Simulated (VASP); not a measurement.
# ZrTiS4 (P4/mmm) in VASP: relaxation of cell and atoms with PBEsol

Aim: the relaxation of cell and atoms of ZrTiS4 with PBEsol.

Program: VASP 6.6.1. These are calculated values, not measurements. Logs are shortened: lines on timing, memory, paths and dates and some standing lists are left out, and cuts for length are marked.

### Step 1. The cell of the first run

It takes space group P4/mmm (No. 123, tetragonal). Conventional cell: a = 4.289 Å, b = 4.289 Å, c = 7.379 Å, α = 90.00°, β = 90.00°, γ = 90.00°. Within 4.5 Å of Zr (site symmetry 4/mmm) lie 16 S at 3.43 to 4.27 Å and 4 Zr at 4.29 Å. Within 2.8 Å of Ti (site symmetry 4/mmm) lie 6 S at 2.08 to 2.14 Å. Within 2.8 Å of S (site symmetry 4mm) lie 1 Ti at 2.08 Å. Within 2.8 Å of S (site symmetry mmm) lie 2 Ti at 2.14 Å.

### Step 2. Relaxation of cell and atoms, PBEsol

INCAR

```
SYSTEM = ZrTiS4
PREC = Accurate ; ENCUT = 500
EDIFF = 1E-7 ; ISMEAR = -1
SIGMA = 0.03 ; LREAL = .False.
LASPH = .True. ; NELM = 120
ALGO = Normal ; ISIF = 3
LWAVE = .False. ; LCHARG = .False.
GGA = PS ; IBRION = 2
NSW = 100 ; EDIFFG = -0.01
GGA_COMPAT = .False. ; NELMIN = 4
```

KPOINTS

```
regular mesh
0
Gamma
  6 6 4
  0 0 0
```

POSCAR

```
ZrTiS4
1.0
    4.2892642600      0.0000000000      0.0000000000
    0.0000000000      4.2892642600      0.0000000000
    0.0000000000      0.0000000000      7.3788591600
Zr Ti S
1 1 4
Direct
    0.0000000000      0.0000000000      0.0000000000
    0.5000000000      0.5000000000      0.5000000000
    0.5000000000      0.5000000000      0.7816317300
    0.5000000000      0.5000000000      0.2183682700
    0.5000000000      0.0000000000      0.5000000000
    0.0000000000      0.5000000000      0.5000000000
```

Potentials or basis: VASP PAW PBE potentials, release 64 (Zr_sv, Ti_sv, S).

The run is started by

```console
$ cat potpaw_PBE.64/Zr_sv/POTCAR potpaw_PBE.64/Ti_sv/POTCAR potpaw_PBE.64/S/POTCAR > POTCAR
$ mpirun -np 1 vasp_std > vasp.out
```

OUTCAR:

```text
SYSTEM = ZrTiS4
   PREC = Accurate
   ENCUT = 500
   EDIFF = 1E-7
   ISMEAR = -1
   LREAL = .False.
   LASPH = .True.
   NELM = 120
   ISIF = 3
   GGA = PS
   IBRION = 2
   NSW = 100
   EDIFFG = -0.01
   NELMIN = 4

 ion  position               nearest neighbor table
   1  0.000  0.000  0.000-
   2  0.500  0.500  0.500-   3 2.08   4 2.08   5 2.14   6 2.14   5 2.14   6 2.14
   3  0.500  0.500  0.782-   2 2.08
   4  0.500  0.500  0.218-   2 2.08
   5  0.500  0.000  0.500-   2 2.14   2 2.14
   6  0.000  0.500  0.500-   2 2.14   2 2.14

  LATTYP: Found a simple tetragonal cell.
 ALAT       =     4.2892642600
 C/A-ratio  =     1.7203088252

  Lattice vectors:

 A1 = (   4.2892642600,   0.0000000000,   0.0000000000)
 A2 = (   0.0000000000,   4.2892642600,   0.0000000000)
 A3 = (   0.0000000000,   0.0000000000,   7.3788591600)

Analysis of symmetry for initial positions (statically):
=====================================================================
 Subroutine PRICEL returns:
 Original cell was already a primitive cell.

 Routine SETGRP: Setting up the symmetry group for a
 simple tetragonal supercell.

 Subroutine GETGRP returns: Found 16 space group operations
 (whereof 16 operations were pure point group operations)
 out of a pool of 16 trial point group operations.

The static configuration has the point symmetry D_4h.

Analysis of symmetry for dynamics (positions and initial velocities):
=====================================================================
 Subroutine PRICEL returns:
 Original cell was already a primitive cell.

 Routine SETGRP: Setting up the symmetry group for a
 simple tetragonal supercell.

 Subroutine GETGRP returns: Found 16 space group operations
 (whereof 16 operations were pure point group operations)
 out of a pool of 16 trial point group operations.

The dynamic configuration has the point symmetry D_4h.

 Subroutine INISYM returns: Found 16 space group operations
 (whereof 16 operations are pure point group operations),
 and found     1 'primitive' translations

----------------------------------------------------------------------------------------

                                     Primitive cell

  volume of cell :     135.7547

  direct lattice vectors                    reciprocal lattice vectors
     4.289264260  0.000000000  0.000000000     0.233140217  0.000000000  0.000000000
     0.000000000  4.289264260  0.000000000     0.000000000  0.233140217  0.000000000
     0.000000000  0.000000000  7.378859160     0.000000000  0.000000000  0.135522305

  length of vectors
     4.289264260  4.289264260  7.378859160     0.233140217  0.233140217  0.135522305

  position of ions in fractional coordinates (direct lattice)
     0.000000000  0.000000000  0.000000000
     0.500000000  0.500000000  0.500000000
     0.500000000  0.500000000  0.781631730
     0.500000000  0.500000000  0.218368270
     0.500000000  0.000000000  0.500000000
     0.000000000  0.500000000  0.500000000

  ion indices of the primitive-cell ions
   primitive index   ion index
                 1           1
                 2           2
                 3           3
                 4           4
                 5           5
                 6           6

----------------------------------------------------------------------------------------

 KPOINTS: regular mesh

Automatic generation of k-mesh.
 Grid dimensions read from file:
 generate k-points for:    6    6    4

 Generating k-lattice:

  Cartesian coordinates                     Fractional coordinates (reciprocal lattice)
     0.038856703  0.000000000  0.000000000     0.166666667  0.000000000  0.000000000
     0.000000000  0.038856703  0.000000000     0.000000000  0.166666667  0.000000000
     0.000000000  0.000000000  0.033880576     0.000000000  0.000000000  0.250000000

  Length of vectors
     0.038856703  0.038856703  0.033880576

  Shift w.r.t. Gamma in fractional coordinates (k-lattice)
     0.000000000  0.000000000  0.000000000

 Subroutine IBZKPT returns following result:
 ===========================================

 Found     30 irreducible k-points:

 Following reciprocal coordinates:
            Coordinates               Weight
  0.000000  0.000000  0.000000      1.000000
  0.166667  0.000000  0.000000      4.000000
  0.333333  0.000000  0.000000      4.000000
  0.500000  0.000000  0.000000      2.000000
  0.166667  0.166667  0.000000      4.000000
  0.333333  0.166667  0.000000      8.000000
[... 16 lines left out ...]
  0.333333  0.000000  0.500000      4.000000
  0.500000  0.000000  0.500000      2.000000
 [... further k-points ...]
   k-points           NKPTS =     30   k-points in BZ     NKDIM =     30   number of bands    NBANDS=     28
   number of dos      NEDOS =    301   number of ions     NIONS =      6
   total plane-waves  NPLWV =  55296
   dimension x,y,z NGX =    32 NGY =   32 NGZ =   54
   dimension x,y,z NGXF=    64 NGYF=   64 NGZF=  108
   ions per type =               1   1   4
   NGX,Y,Z   is equivalent  to a cutoff of  12.40, 12.40, 12.17 a.u.
   NGXF,Y,Z  is equivalent  to a cutoff of  24.81, 24.81, 24.33 a.u.
 SYSTEM =  ZrTiS4
   PREC   = accura    normal or accurate (medium, high low for compatibility)
   ISTART =      0    job   : 0-new  1-cont  2-samecut
   ICHARG =      2    charge: 1-file 2-atom 10-const
   ISPIN  =      1    spin polarized calculation?
   LNONCOLLINEAR =      F non collinear calculations
   LSORBIT =      F    spin-orbit coupling
   LASPH  =      T    aspherical Exc in radial PAW
   ENCUT  =  500.0 eV  36.75 Ry    6.06 a.u.   7.82  7.82 13.45*2*pi/ulx,y,z
   NELM   =    120;   NELMIN=  4; NELMDL= -5     # of ELM steps
   EDIFF  = 0.1E-06   stopping-criterion for ELM
   LREAL  =      F    real-space projection
   EDIFFG = -.1E-01   stopping-criterion for IOM
   NSW    =    100    number of steps for IOM
   IBRION =      2    ionic relax: 0-MD 1-quasi-New 2-CG
   NFREE  =      1    steps in history (QN), initial steepest desc. (CG)
   ISIF   =      3    stress and relaxation
   ISYM   =      2    0-nonsym 1-usesym 2-fastsym
   POTIM  = 0.5000    time-step for ionic-motion
   TEBEG  =    0.0;   TEEND  =   0.0 temperature during run
   PSTRESS=    0.0 pullay stress
   NELECT =      48.0000    total number of electrons
   NUPDOWN=      -1.0000    fix difference up-down
   EMIN   =  10.00;   EMAX   =-10.00  energy-range for DOS
   EFERMI =   0.00;   METHOD = LEGACY
   ISMEAR =    -1;   SIGMA  =   0.03  broadening in eV -4-tet -1-fermi 0-gaus
   EFERMI_NEDOS =   21; number of points for ismear=-14 and -15
   IALGO  =     38    algorithm
   IMIX   =      4    mixing-type and parameters
     AMIX     =   0.40;   BMIX     =  1.00
     AMIX_MAG =   1.60;   BMIX_MAG =  1.00
  volume/ion in A,a.u.               =      22.63       152.69
  Fermi-wavevector in a.u.,A,eV,Ry     =   1.157631  2.187606 18.233310  1.340110
  Thomas-Fermi vector in A             =   2.294241
   LORBIT       =      0    0 simple, 1 ext, 2 COOP (PROOUT), +10 PAW based schemes
   GGA     = PS    functional components
   LHFCALC =     F    Hartree Fock is set to
   AEXX    =    0.0000 exact exchange contribution
   IVDW    =     0    specifies the selected vdW correction
   LEPSILON=     F    determine dielectric tensor
   LRPA    =     F    only Hartree local field effects (RPA)
 conjugate gradient relaxation of ions
 non-spin polarized calculation
  energy-cutoff  :      500.00
  volume of cell :      135.75
 maximum number of plane-waves:      3468
 NGX is ok and might be reduce to    32
   NGX = 15   NGY = 15   NGZ = 27

--------------------------------------- Ionic step        1  -------------------------------------------

 number of electron      47.9999998 magnetization

 Free energy of the ion-electron system (eV)
  ---------------------------------------------------
  ext. energy  EPLUGINS =         0.00000000
  ---------------------------------------------------
  free energy    TOTEN  =       -33.03568877 eV

  energy without entropy =      -33.02501300  energy(sigma->0) =      -33.03035089

------------------------ aborting loop because EDIFF is reached ----------------------------------------

  FORCE on cell =-STRESS in cart. coord.  units (eV):
  Direction    XX          YY          ZZ          XY          YZ          ZX
  --------------------------------------------------------------------------------------
  -------------------------------------------------------------------------------------
  Total        1.2487268      1.2487268     21.2181814      0.0000000      0.0000000      0.0000000
  in kB       14.7374783     14.7374783    250.4170593      0.0000000      0.0000000      0.0000000
  external PRESSURE =      93.2973386 kB  Pullay stress =       0.0000000 kB
[... 101 lines left out ...]
  FREE ENERGIE OF THE ION-ELECTRON SYSTEM (eV)
  ---------------------------------------------------
  free  energy   TOTEN  =       -35.2060277695 eV

  energy  without entropy=      -35.1906458778  energy(sigma->0) =      -35.19833682

 E-fermi :   3.9103     XC(G=0):  -9.2281

 val. band max:        3.9030670890   @ k =   0.3333   0.0000   0.2500
 cond. band min:       3.9400451932   @ k =   0.5000   0.0000   0.2500
 fundamental gap:      0.0369781042
 Fermi energy:         3.9103263961

 k-point     1 :       0.0000    0.0000    0.0000
  band No.  band energies     occupation
      1     -52.4548      2.00000
      2     -47.3571      2.00000
      3     -28.9772      2.00000
      4     -28.9772      2.00000
      5     -28.8159      2.00000
      6     -25.4065      2.00000
[... 733 lines left out ...]
     27       4.1626      0.00045
     28       4.3361      0.00000

 [... further k-points ...]

[... ionic steps 4 to 10 ...]

--------------------------------------- Ionic step       11  -------------------------------------------

 number of electron      48.0000007 magnetization

------------------------ aborting loop because EDIFF is reached ----------------------------------------
[... 75 lines left out ...]
--------------------------------------- Ionic step       13  -------------------------------------------

 number of electron      48.0000007 magnetization

 Free energy of the ion-electron system (eV)
  ---------------------------------------------------
  ext. energy  EPLUGINS =         0.00000000
  ---------------------------------------------------
  free energy    TOTEN  =       -35.47409715 eV

  energy without entropy =      -35.45953289  energy(sigma->0) =      -35.46681502

 E-fermi :   4.7577     XC(G=0):  -9.5596

 val. band max:        4.7429746527   @ k =   0.3333   0.0000   0.2500
 cond. band min:       4.7639574511   @ k =   0.5000   0.5000   0.5000
 fundamental gap:      0.0209827984
 Fermi energy:         4.7577141337

 k-point     1 :       0.0000    0.0000    0.0000
  band No.  band energies     occupation
      1     -51.4699      2.00000
      2     -46.4418      2.00000
      3     -28.0457      2.00000
      4     -28.0457      2.00000
      5     -27.8430      2.00000
      6     -24.4867      2.00000
[... 733 lines left out ...]
     27       5.0062      0.00051
     28       5.1645      0.00000

 [... further k-points ...]

------------------------ aborting loop because EDIFF is reached ----------------------------------------

  FORCE on cell =-STRESS in cart. coord.  units (eV):
  Direction    XX          YY          ZZ          XY          YZ          ZX
  --------------------------------------------------------------------------------------
  -------------------------------------------------------------------------------------
  Total        0.0055602      0.0055602      0.0072863      0.0000000     -0.0000000      0.0000000
  in kB        0.0637621      0.0637621      0.0835562      0.0000000     -0.0000000      0.0000000
  external PRESSURE =       0.0703602 kB  Pullay stress =       0.0000000 kB
[... 21 lines left out ...]
  FREE ENERGIE OF THE ION-ELECTRON SYSTEM (eV)
  ---------------------------------------------------
  free  energy   TOTEN  =       -35.4740971456 eV

  energy  without entropy=      -35.4595328906  energy(sigma->0) =      -35.46681502

 reached required accuracy - stopping structural energy minimisation
```

Wall time 22 min (1 thread of Oxide Virtual Turin-like, shared host); peak memory 0.26 GiB.

What came out:

- Free energy: -35.4741 eV
- Relaxed volume: 23.29 Å³/atom
- Relaxed cell: a = 4.236 Å, b = 4.236 Å, c = 7.786 Å, α = 90.00°, β = 90.00°, γ = 90.00°
- Space group after relaxing (to 0.1 Å): P4/mmm (No. 123)
- Energy gained by relaxing: 406.4 meV/atom
- Ionic steps: 13
- Pressure after relaxing: 0.0 GPa
- Largest force after relaxing: 0.007 eV/Å
- Band gap on the k mesh: zero (bands 24 and 25 overlap by 0.72 eV)

Forces in eV/Å, atoms in the order of the input:
```
Zr   0.000  0.000  0.000
Ti   0.000  0.000  0.000
S    0.000  0.000  0.007
S    0.000  0.000 -0.007
S    0.000  0.000  0.000
S    0.000  0.000  0.000
```

The path:
```
step  energy change (eV)  largest force (eV/Å)  pressure (GPa)  volume (Å³)
   1              0.0000                7.2737            9.33       135.75
   2             -1.8250                0.0604           -6.33       162.12
   3             -2.1703                0.8987           -4.01       151.49
   4             -2.1711                0.9485           -3.89       151.17
   5             -2.1709                1.0163           -3.74       150.75
   6             -2.3794                0.6261            0.42       140.49
   7             -2.3815                0.5686            0.99       139.35
   8             -2.4369                0.0821            0.36       139.20
   9             -2.4380                0.0049            0.27       139.17
  10             -2.4379                0.0076            0.28       139.17
  11             -2.4383                0.0229           -0.11       139.97
  12             -2.4384                0.0179            0.02       139.70
  13             -2.4384                0.0073            0.01       139.71
```

Final structure:
```
Zr Ti S
1.0
     4.23609    0.00000    0.00000
     0.00000    4.23609    0.00000
     0.00000    0.00000    7.78587
Zr Ti S
1 1 4
Direct
  0.00000 0.00000 0.00000
  0.50000 0.50000 0.50000
  0.50000 0.50000 0.82614
  0.50000 0.50000 0.17386
  0.50000 0.00000 0.50000
  0.00000 0.50000 0.50000
```

Levels at points of the mesh, in eV from the Fermi level:
| k point | band 22 | band 23 | band 24 | band 25 | band 26 | band 27 |
| --- | --- | --- | --- | --- | --- | --- |
| (0.00, 0.00, 0.00) | -0.95 | -0.05 | 0.05 | 0.42 | 0.43 | 0.43 |
| (0.50, 0.00, 0.00) | -1.66 | -1.02 | -0.46 | -0.05 | 0.20 | 0.79 |
| (0.50, 0.50, 0.00) | -1.60 | -0.46 | 0.20 | 1.00 | 1.10 | 1.53 |
| (0.00, 0.00, 0.50) | -1.33 | -0.61 | -0.04 | 0.30 | 0.37 | 0.37 |
| (0.50, 0.00, 0.50) | -1.67 | -1.36 | -0.70 | 0.09 | 0.22 | 0.25 |
| (0.50, 0.50, 0.50) | -2.05 | -1.43 | 0.01 | 1.08 | 1.11 | 1.56 |

Caveat: the PAW data sets were made with another functional, which shifts forces and pressure a little.

The gap in the log of VASP goes by the Fermi energy; the results here count the filled bands.